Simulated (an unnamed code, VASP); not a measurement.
**SiCl (honeycomb Si sheet capped with Cl on both sides): VASP beside the unnamed code**

One calculation is typed for both programs; each brings its own data sets. How far apart do they land? Of the first pair: The structure shown is the start of the unnamed-code relaxation below; VASP solves that cell, so the two are compared at the walk's first step.

Calculated with the unnamed code; plane waves, with VASP 6.6.1 beside it; PBE.

### 1. The structure

The cell holds 4 atoms: 2 Si and 2 Cl. Cell: a = 3.971 Å, b = 3.971 Å, c = 17.760 Å, α = 90.0°, β = 90.0°, γ = 120.0°. As first built, before any earlier steps moved the atoms or strained the cell (in the runner's words): own sheet built from covalent radii; start for a relaxation. Vacuum lies along c.

### 2. The unnamed code: relaxation, PBE

The unnamed code runs on its default PAW (the set named soft_2) files.

The two programs are compared at the cell with which this relaxation starts, whose forces are those of its first step.

File input.yaml:

```yaml
crystal:
  lattice:
    - [3.97114, 0.0, 0.0]
    - [-1.98557, 3.439108, 0.0]
    - [0.0, 0.0, 17.76]
  atoms:
    - { symbol: Si, position: [0.33333333, 0.66666667, 0.51407658] }
    - { symbol: Si, position: [0.66666667, 0.33333333, 0.48592342] }
    - { symbol: Cl, position: [0.33333333, 0.66666667, 0.63400901] }
    - { symbol: Cl, position: [0.66666667, 0.33333333, 0.36599099] }
kpoints:
  mp_grid: { grid: [5, 5, 1] }
scf:
  occupations: { method: fermi_dirac, width: 0.05 }
  max_iter: 100
hamiltonian:
  xc: pbe
relax:
  adjacent_minimum: "off"
  f_tol: 0.05
  max_steps: 40
  cell: { fix: [c, alpha, beta] }
```

The run is started by

```sh
dft run input.yaml --threads 4 --pin off --max-ram 10240MiB --backend cpu --events-out ev --progress --plain --runs-dir out
```

Numbers of over 12 decimals in the logs are rounded to 6 here.

The program printed:

```text
Engine: dft, aarch64-unknown-linux-gnu
Pseudopotentials: kind: paw
Pseudopotential: Si, paw, valence charge 4, recommended cutoff 420 eV (normal), Si.paw
Pseudopotential: Cl, paw, valence charge 7, recommended cutoff 420 eV (normal), Cl.paw
Functional definition: PBE
  parameter kappa = 0.804
  parameter beta = 0.066725
  exchange = pbe_x(kappa = kappa, mu = beta*pi^2/3)
  correlation = pbe_c(beta = beta)
Crystal: 4 atoms, lattice volume = 242.552 Å³
Basis set: ecut = 420 eV, 4799 PW (Γ), exchange–correlation on 54×54×240 points (8 copies of the dense FFT grid, shifted against one another)
Bands: 15, of which v1, the nominal top of the filled ones, is band 11 counted from 1 (10 counted from 0)
Symmetry: 12 space group operations
Space group: P-3m1 (ITA 164), of the structure as read, at distance tolerance 6.2e-5 Å
k-points: 5 of 25
Non-local potential: Si, projectors of the file, l = 0: 2, l = 1: 2, l = 2: 2
Non-local potential: Cl, projectors of the file, l = 0: 2, l = 1: 2, l = 2: 2
PAW form: soft (Blöchl's): semilocal exchange-correlation on the pseudo side does not see the compensation charge
PAW one-centre angular grid: Si, 110 points (default); XC on 64 Gauss nodes
PAW one-centre angular grid: Cl, 110 points (default); XC on 64 Gauss nodes
Initial density: superposition of atomic densities (neutral atoms: chi_scale 0, normalization atom), corrected by the library's trained network
Initial wavefunctions: pseudopotential atomic-orbital guess
Functional: x = pbe(κ = 0.804, μ = 0.219515), c = pbe(β = 0.066725)
SCF iter   1: F=—  HF=-3433.117401 eV  |F-HF|=—  |Δ(HF+E_count)|=         —  Δρ=1.69e-3  dr2=8.87e-3  ethr=1.77e-3  ⟨swp⟩=8.8  Hψ=591  notcnv=0
preconditioner: auto → none  [insulator: Δε(μ)=1.000 eV  Ē_g=9.746 eV  σ=0.050 eV  W_gap=1.00  n_scr=16 (ndim 8)  ℏωp=11.2 eV  f_vac=0.553  D(μ)=0.00/eV (n_scr^D=0)  ε∞_Penn≈2.3]
SCF iter   2: F=—  HF=-3433.116078 eV  |F-HF|=—  |Δ(HF+E_count)|=   1.32e-3  Δρ=8.41e-4  dr2=2.24e-3  ethr=4.03e-5  ⟨swp⟩=3.2  Hψ=171  notcnv=0
SCF iter   3: F=—  HF=-3433.116239 eV  |F-HF|=—  |Δ(HF+E_count)|=   1.61e-4  Δρ=4.60e-4  dr2=1.21e-3  ethr=1.02e-5  ⟨swp⟩=2.4  Hψ=125  notcnv=0
SCF iter   4: F=—  HF=-3433.116155 eV  |F-HF|=—  |Δ(HF+E_count)|=   8.39e-5  Δρ=7.44e-5  dr2=1.70e-5  ethr=5.52e-6  ⟨swp⟩=2.2  Hψ=105  notcnv=0
SCF iter   5: F=—  HF=-3433.116332 eV  |F-HF|=—  |Δ(HF+E_count)|=   1.77e-4  Δρ=2.30e-5  dr2=1.12e-6  ethr=7.74e-8  ⟨swp⟩=2.0  Hψ=124  notcnv=0
SCF iter   6: F=-3433.116336 eV  HF=-3433.116336 eV  |F-HF|=1.43e-8  |Δ(HF+E_count)|=   4.07e-6  Δρ=5.83e-6  dr2=8.56e-8  ethr=4.55e-10  ⟨swp⟩=4.0  Hψ=381  notcnv=0
SCF 1 converged in 6 iterations: F = -3433.116336 eV  dr2 = 8.56e-8
  greatest PAW one-centre occupation: 0.910 electrons in one spin orbital (limit 2), on the Cl atom at site 3 (counted from 0), in its partial waves of l = 0
relax step   1: F+E_penalty+E_count = -3433.11633641 eV  Δ(F+E_penalty+E_count) = +0.000e0 eV  max|allowed force component| = 1.664e0 eV/Å  Δτ_max = 0.0000 Å  P = +0.199 GPa  Ω = 242.552 Å³  fix = [c, alpha, beta]  reactions: c -0.362 GPa  (6 SCF iters, dr2 threshold 1.00e-7 eV, accepted)
[...]
relax step   2: F+E_penalty+E_count = -3433.19895154 eV  Δ(F+E_penalty+E_count) = -8.262e-2 eV  max|allowed force component| = 7.222e-1 eV/Å  Δτ_max = 0.1703 Å  P = -0.881 GPa  Ω = 235.730 Å³  energy of the carried Pulay correction = +1.743e-4 eV  fix = [c, alpha, beta]  reactions: c -2.669 GPa  (7 SCF iters, dr2 threshold 4.00e-7 eV, accepted)
[...]
relax step   3: F+E_penalty+E_count = -3433.27334134 eV  Δ(F+E_penalty+E_count) = -7.439e-2 eV  max|allowed force component| = 5.066e-1 eV/Å  Δτ_max = 0.1215 Å  P = +0.485 GPa  Ω = 239.696 Å³  energy of the carried Pulay correction = +7.236e-5 eV  fix = [c, alpha, beta]  reactions: c +1.440 GPa  (7 SCF iters, dr2 threshold 4.00e-7 eV, accepted)
[...]
relax step   4: F+E_penalty+E_count = -3433.28697403 eV  Δ(F+E_penalty+E_count) = -1.363e-2 eV  max|allowed force component| = 4.760e-2 eV/Å  Δτ_max = 0.0302 Å  P = -0.027 GPa  Ω = 239.566 Å³  energy of the carried Pulay correction = +7.566e-5 eV  fix = [c, alpha, beta]  reactions: c -0.134 GPa  (5 SCF iters, dr2 threshold 4.00e-7 eV, accepted)
[...]
relax step   5: F+E_penalty+E_count = -3433.28691199 eV  Δ(F+E_penalty+E_count) = +6.204e-5 eV  max|allowed force component| = 4.738e-2 eV/Å  Δτ_max = 0.0000 Å  P = -0.027 GPa  Ω = 239.566 Å³  fix = [c, alpha, beta]  reactions: c -0.134 GPa  stress off target by 2.64e-2 GPa on what of the cell is left free  SCF on the basis re-selected at this cell (its energy is not comparable with the rows above)  (6 SCF iters)
basis re-selected at this cell: Δ(F+E_penalty+E_count) = +6.204e-5 eV, ΔP = -0.000 GPa vs the last step (what re-selecting the basis moved, of the pressure what is left beyond the Pulay correction that the steps carried, after the strain that the cell walked since its last selection, with what the two solves' SCF thresholds leave and, on support functions, any second-order correction that the steps lacked; it is no m [...]
SCF converged after 6 iterations
Free energy (F): -3433.286912 eV
Harris-Foulkes:  -3433.286912 eV  (|F-HF|=4.55e-13)
Internal energy: -3433.286912 eV  (E = F + TS)
E sigma→0 (E₀):  -3433.286912 eV
Entropy (-TS):   -0.000000 eV (-0.000 meV/atom)
Fermi energy:    -1.459581 eV
--- Per-component energies (eV) ---
  E_band       = -179.779151
  E_kinetic    = 402.101929
  E_local      = -4156.131979  (includes V_loc(G=0)·N_el)
  E_nonlocal   = 107.994937
  E_hartree    = 1900.290697
  E_xc         = -323.532792
  E_vxc        = -335.982211  (∫ρ·V_xc dr)
  E_paw        = -2343.778271  (= ΣΔE_a)
  E_vpaw       = 1.656560  (= ΣTr[D̂ρ^β])
  E_aug_tail   = 0.000190  (compensation charges beyond the density's cutoff)
  E_ewald      = 979.768378
  E_smearing   = -0.000000  (= −TS)
  E_closure    = -0.000000  (closes the sum)
  Σ components = -3433.286912   (vs F -3433.286912, Δ=0.00e0)
--- Forces (eV/Å), atoms counted from 1 ---
  atom   1  Si     0.00000000     0.00000000     0.04288531
  atom   2  Si     0.00000000    -0.00000000    -0.04288531
  atom   3  Cl    -0.00000000     0.00000000    -0.04738200
  atom   4  Cl    -0.00000000    -0.00000000     0.04738200
  max |Σ_I F_I| component: 3.76e-17 eV/Å
--- Stress (GPa, compression-positive) ---
        0.026358       0.000000       0.000000
        0.000000       0.026358       0.000000
       -0.000000       0.000000      -0.134276
  P = ⅓ Tr σ = -0.0272 GPa (-0.272 kbar)
--- Relaxed structure (4 steps of the walk, 4 accepted, 1 SCFs on fresh bases) ---
  F+E_penalty+E_count = -3433.28691199 eV   max|allowed force component| = 4.738e-2 eV/Å   (the final SCF, on the basis selected at the relaxed cell)
  cell:  # Å, volume = 239.5662 Å³
    - [3.946626, 0.0, 0]
    - [-1.973313, 3.417879, 0]
    - [0, 0, 17.76]
  atoms:
    - { symbol: Si, position: [0.333333, 0.666667, 0.520248] }
    - { symbol: Si, position: [0.666667, 0.333333, 0.479752] }
    - { symbol: Cl, position: [0.333333, 0.666667, 0.637576] }
    - { symbol: Cl, position: [0.666667, 0.333333, 0.362424] }
```

Elapsed: 4.9 s, on 4 threads of Arm Neoverse V2, shared host; peak memory 0.5 GiB.

### 3. VASP: single point, PBE, start cell, pair 1

The same cell, functional, mesh and smearing now go to VASP, with its own data sets.

Lines of VASP's logs that name or quote its potential files are left out.

File INCAR:

```
SYSTEM = SiCl
PREC = Accurate
ENCUT = 400
EDIFF = 1E-06
NELM = 120
ISMEAR = -1
SIGMA = 0.05
LREAL = .FALSE.
ALGO = Normal
GGA = PE
NBANDS = 17
LORBIT = 11
LWAVE = .FALSE.
LCHARG = .FALSE.
ISIF = 2
LASPH = .TRUE.
GGA_COMPAT = .FALSE.
EFERMI = MIDGAP
```

File POSCAR:

```
SiCl
1.0
    3.9711400000      0.0000000000      0.0000000000
   -1.9855700000      3.4391080000      0.0000000000
    0.0000000000      0.0000000000     17.7600000000
Si Cl
2 2
Direct
    0.3333333818      0.6666667636      0.5140765766
    0.6666666182      0.3333332364      0.4859234234
    0.3333333818      0.6666667636      0.6340090090
    0.6666666182      0.3333332364      0.3659909910
```

File KPOINTS:

```
Automatic mesh
0
Gamma
5 5 1
0 0 0
```

Potentials, in the order of the species: Si and Cl (PBE family, release 64).

The run is started by

```sh
mpirun -np 1 vasp_std
```

The program printed:

```text
[banner, memory and clock lines left out]
running    1 mpi-ranks, on    1 nodes
 distrk:  each k-point on    1 cores,    1 groups
 distr:  one band on    1 cores,    1 groups

 POSCAR found type information on POSCAR SiCl
 POSCAR found :  2 types and       4 ions
 LDA part: xc-table for (Slater+PW92), standard interpolation
 POSCAR, INCAR and KPOINTS ok, starting setup
 FFT: planning ... GRIDC
 FFT: planning ... GRID_SOFT
 FFT: planning ... GRID
 WAVECAR not read
 entering main loop
       N       E                     dE             d eps       ncg     rms          rms(c)
DAV:   1     0.141334654578E+03    0.14133E+03   -0.67992E+03   170   0.783E+02
DAV:   2     0.357282739053E+01   -0.13776E+03   -0.13345E+03   249   0.165E+02
DAV:   3    -0.168236186341E+02   -0.20396E+02   -0.20236E+02   195   0.717E+01
DAV:   4    -0.173262961579E+02   -0.50268E+00   -0.50160E+00   249   0.142E+01
DAV:   5    -0.173352453900E+02   -0.89492E-02   -0.89487E-02   227   0.192E+00    0.920E+00
DAV:   6    -0.170748024524E+02    0.26044E+00   -0.34756E-01   219   0.337E+00    0.577E+00
DAV:   7    -0.170290116896E+02    0.45791E-01   -0.33224E-01   226   0.310E+00    0.931E-01
DAV:   8    -0.170231132779E+02    0.58984E-02   -0.49807E-02   211   0.130E+00    0.370E-01
DAV:   9    -0.170238950418E+02   -0.78176E-03   -0.37248E-03   227   0.421E-01    0.161E-01
DAV:  10    -0.170241130195E+02   -0.21798E-03   -0.41169E-04   249   0.120E-01    0.837E-02
DAV:  11    -0.170243250258E+02   -0.21201E-03   -0.14315E-04   206   0.744E-02    0.207E-02
DAV:  12    -0.170243655483E+02   -0.40522E-04   -0.14311E-05   243   0.244E-02    0.228E-02
DAV:  13    -0.170244386030E+02   -0.73055E-04   -0.14925E-05   223   0.221E-02    0.147E-02
DAV:  14    -0.170244533459E+02   -0.14743E-04   -0.81532E-07   211   0.636E-03    0.101E-02
DAV:  15    -0.170245367022E+02   -0.83356E-04   -0.74946E-06   234   0.112E-02    0.885E-03
DAV:  16    -0.170245531035E+02   -0.16401E-04   -0.12027E-06   227   0.630E-03    0.485E-03
DAV:  17    -0.170245614348E+02   -0.83313E-05   -0.25490E-07   180   0.291E-03    0.314E-03
DAV:  18    -0.170245689321E+02   -0.74973E-05   -0.26142E-07   174   0.226E-03    0.367E-04
DAV:  19    -0.170245712651E+02   -0.23330E-05   -0.72281E-08   187   0.110E-03    0.629E-04
DAV:  20    -0.170245726370E+02   -0.13719E-05   -0.40387E-08   191   0.765E-04    0.115E-04
DAV:  21    -0.170245728582E+02   -0.22123E-06   -0.49820E-09   186   0.301E-04
   1 F= -.17024573E+02 E0= -.17024570E+02  d E =-.634339E-05
```

From OUTCAR (step 3):

```text
ion  position               nearest neighbor table
   1  0.333  0.667  0.514-   3 2.13   2 2.35   2 2.35   2 2.35
   2  0.667  0.333  0.486-   4 2.13   1 2.35   1 2.35   1 2.35
   3  0.333  0.667  0.634-   1 2.13
   4  0.667  0.333  0.366-   2 2.13

  LATTYP: Found a hexagonal cell.
 ALAT       =     3.9711400000
 C/A-ratio  =     4.4722674094

 Subroutine GETGRP returns: Found 12 space group operations
 (whereof 12 operations were pure point group operations)

The static configuration has the point symmetry D_3d.

 Found      5 irreducible k-points:

   k-points           NKPTS =      5   k-points in BZ     NKDIM =      5   number of bands    NBANDS=     17

   dimension x,y,z NGX =    28 NGY =   28 NGZ =  120
   dimension x,y,z NGXF=    56 NGYF=   56 NGZF=  240

   ENCUT  =  400.0 eV  29.40 Ry    5.42 a.u.   6.48  6.48 28.96*2*pi/ulx,y,z

   NELECT =      22.0000    total number of electrons

 k-points in reciprocal lattice and weights: Automatic mesh
   0.00000000  0.00000000  0.00000000       0.040
   0.20000000  0.00000000  0.00000000       0.240
   0.40000000  0.00000000  0.00000000       0.240
   0.20000000  0.20000000  0.00000000       0.240
   0.40000000  0.20000000  0.00000000       0.240

 average (electrostatic) potential at core
       1 -92.1390       2 -92.1390       3 -97.8914       4 -97.8914

 E-fermi :  -2.4866

 k-point     1 :       0.0000    0.0000    0.0000
  band No.  band energies     occupation
    ...
      7      -5.3046      2.00000
      8      -4.7844      2.00000
      9      -4.7844      2.00000
     10      -2.9980      1.99993
     11      -2.9980      1.99993
     12      -2.0102      0.00015
     13       0.4775      0.00000
     14       0.4775      0.00000
     15       0.8254      0.00000
     16       2.8757      0.00000
    ...

 k-point     2 :       0.2000    0.0000    0.0000
  band No.  band energies     occupation
    ...
      7      -5.6084      2.00000
      8      -5.0753      2.00000
      9      -4.8592      2.00000
     10      -4.1625      2.00000
     11      -3.3096      2.00000
     12      -1.1052      0.00000
     13       0.3074      0.00000
     14       1.8119      0.00000
     15       2.1483      0.00000
     16       2.9206      0.00000
    ...

 k-point     3 :       0.4000    0.0000    0.0000
  band No.  band energies     occupation
    ...
      7      -6.0176      2.00000
      8      -5.3930      2.00000
      9      -5.0020      2.00000
     10      -4.9944      2.00000
     11      -3.6177      2.00000
     12      -1.4203      0.00000
     13       0.8301      0.00000
     14       1.7438      0.00000
     15       4.0682      0.00000
     16       4.3408      0.00000
    ...

  Total        0.6645697      0.6645697     -0.7186717      0.0000000      0.0000000      0.0000000
  in kB        4.3898246      4.3898243     -4.7471957      0.0000000      0.0000000      0.0000000
  external PRESSURE =       1.3441511 kB  Pullay stress =       0.0000000 kB

  energy-cutoff  :      400.00
  volume of cell :      242.55
      direct lattice vectors                 reciprocal lattice vectors
     3.971140000  0.000000000  0.000000000     0.251816859  0.145386536  0.000000000
    -1.985570000  3.439108000  0.000000000     0.000000000  0.290773073  0.000000000
     0.000000000  0.000000000 17.760000000     0.000000000  0.000000000  0.056306306

 POSITION                                       TOTAL-FORCE (eV/Angst)
 -----------------------------------------------------------------------------------
      0.00000      2.29274      9.13000        -0.000000     -0.000000      1.700673
      1.98557      1.14637      8.63000        -0.000000      0.000000     -1.700673
      0.00000      2.29274     11.26000         0.000000      0.000000     -0.320353
      1.98557      1.14637      6.50000        -0.000000     -0.000000      0.320353
 -----------------------------------------------------------------------------------
    total drift:                                0.000000     -0.000000      0.000000

  FREE ENERGIE OF THE ION-ELECTRON SYSTEM (eV)
  ---------------------------------------------------
  free  energy   TOTEN  =       -17.0245728582 eV

  energy  without entropy=      -17.0245665148  energy(sigma->0) =      -17.02456969

 total charge
# of ion       s       p       d       tot
------------------------------------------
    1        0.754   0.888   0.000   1.642
    2        0.754   0.888   0.000   1.642
    3        1.605   3.509   0.000   5.114
    4        1.605   3.509   0.000   5.114
--------------------------------------------------
tot          4.719   8.794   0.000  13.512

[... 2 further parts left out ...]
```

### 4. Side by side

Known differences besides the potentials themselves: the cutoff is 420 eV in the unnamed code and 400 eV in VASP. Total energies have different zeros and are not compared.

Forces (eV/Å; atoms numbered as in POSCAR):

```
atom       unnamed x, y, z          VASP x, y, z
 Si1   0.000, 0.000, 1.664   0.000, 0.000, 1.701
 Si2  0.000, 0.000, -1.664  0.000, 0.000, -1.701
 Cl3  0.000, 0.000, -0.290  0.000, 0.000, -0.320
 Cl4   0.000, 0.000, 0.290   0.000, 0.000, 0.320
```

The forces differ by 19 meV/Å r.m.s., which is 2.7 % of the r.m.s. force of 0.707 eV/Å (both taken over all components). Where the cell holds vacuum, a pressure given here is an average over it and none of the material.

### 5. The unnamed code: relaxation, PBE

This run makes the geometry at which the two programs are then compared.

The structure compared here is the end of the unnamed-code relaxation.

This is the run of step 2 again, met here at its other cell.

### 6. VASP: single point, PBE, cell relaxed in part, pair 2

The same cell, functional, mesh and smearing now go to VASP, with its own data sets.

Edit INCAR of step 3 so:

```diff
@@ -2,3 +2,3 @@
 PREC = Accurate
-ENCUT = 400
+ENCUT = 500
 EDIFF = 1E-06
```

File POSCAR:

```
SiCl
1.0
    3.9466263374      0.0000000000      0.0000000000
   -1.9733131687      3.4178786674      0.0000000000
    0.0000000000      0.0000000000     17.7600000000
Si Cl
2 2
Direct
    0.3333333333      0.6666666667      0.5202479668
    0.6666666667      0.3333333333      0.4797520332
    0.3333333333      0.6666666667      0.6375764428
    0.6666666667      0.3333333333      0.3624235572
```

KPOINTS is that of step 3.

The run is started by

```sh
mpirun -np 1 vasp_std
```

The program printed:

```text
[... set-up lines as in an earlier step ...]
 entering main loop
       N       E                     dE             d eps       ncg     rms          rms(c)
DAV:   1     0.153695241759E+03    0.15370E+03   -0.74887E+03   170   0.924E+02
DAV:   2     0.428984803729E+01   -0.14941E+03   -0.14578E+03   257   0.176E+02
DAV:   3    -0.169325283123E+02   -0.21222E+02   -0.21111E+02   193   0.746E+01
DAV:   4    -0.174642986110E+02   -0.53177E+00   -0.53111E+00   252   0.147E+01
[...]
DAV:  19    -0.172001357968E+02   -0.11803E-04   -0.58487E-07   190   0.275E-03    0.129E-03
DAV:  20    -0.172001368926E+02   -0.10958E-05   -0.39237E-08   192   0.112E-03    0.364E-04
DAV:  21    -0.172001370624E+02   -0.16986E-06   -0.10485E-08   176   0.534E-04
   1 F= -.17200137E+02 E0= -.17200137E+02  d E =-.445689E-06
```

From OUTCAR (step 6):

```text
  Total       -0.0174836     -0.0174836     -0.4236636      0.0000000      0.0000000      0.0000000
  in kB       -0.1169271     -0.1169271     -2.8333883      0.0000000      0.0000000      0.0000000
  external PRESSURE =      -1.0224141 kB  Pullay stress =       0.0000000 kB

 POSITION                                       TOTAL-FORCE (eV/Angst)
 -----------------------------------------------------------------------------------
     -0.00000      2.27859      9.23960         0.000000      0.000000      0.085928
      1.97331      1.13929      8.52040        -0.000000      0.000000     -0.085928
     -0.00000      2.27859     11.32336         0.000000      0.000000     -0.091788
      1.97331      1.13929      6.43664        -0.000000      0.000000      0.091788
 -----------------------------------------------------------------------------------
    total drift:                                0.000000     -0.000000      0.000000

  FREE ENERGIE OF THE ION-ELECTRON SYSTEM (eV)
  ---------------------------------------------------
  free  energy   TOTEN  =       -17.2001370624 eV

  energy  without entropy=      -17.2001366167  energy(sigma->0) =      -17.20013684

[... 1 part as in an earlier step ...]

[... 2 further parts left out ...]
[key lines of the parts left out:]
E-fermi :  -1.7671
```

### 7. Side by side

What differs besides the data sets and the points named for the pairs above, as far as they apply: the cutoff is 420 eV in the unnamed code and 500 eV in VASP; the unnamed code's pressure holds a Pulay correction, VASP's none. Total energies have different zeros and are not compared.

The two programs side by side:

```
              quantity  unnamed  VASP  difference
        pressure (GPa)   -0.03  -0.10       +0.08
gap on the k mesh (eV)   1.271  1.277      -0.006
```

Forces (eV/Å; atoms numbered as in POSCAR):

```
atom       unnamed x, y, z          VASP x, y, z
 Si1   0.000, 0.000, 0.043   0.000, 0.000, 0.086
 Si2  0.000, 0.000, -0.043  0.000, 0.000, -0.086
 Cl3  0.000, 0.000, -0.047  0.000, 0.000, -0.092
 Cl4   0.000, 0.000, 0.047   0.000, 0.000, 0.092
```

The forces differ by 25 meV/Å r.m.s., which is 49.2 % of the r.m.s. force of 0.051 eV/Å (both taken over all components). A gap on the mesh is an upper bound, since the band edges may lie between its points. Where the cell holds vacuum, a pressure given here is an average over it and none of the material.

(Continued in part 2 of 2.)

[Lines on the potential files, build, host, timing and source positions are cut from VASP's logs without a mark.]

[Logs are printed without paths, hosts, clocks, repeated set-up lines and the standing remarks that a program may print on its own settings, such as how far it seeks lower states.]

[Hosts, paths, dates, database ids (printed as entryN), source tags and the programs' standing remarks are cut or masked in the printed files.]

[VASP runs that did not converge can be left out without a line of their own.]
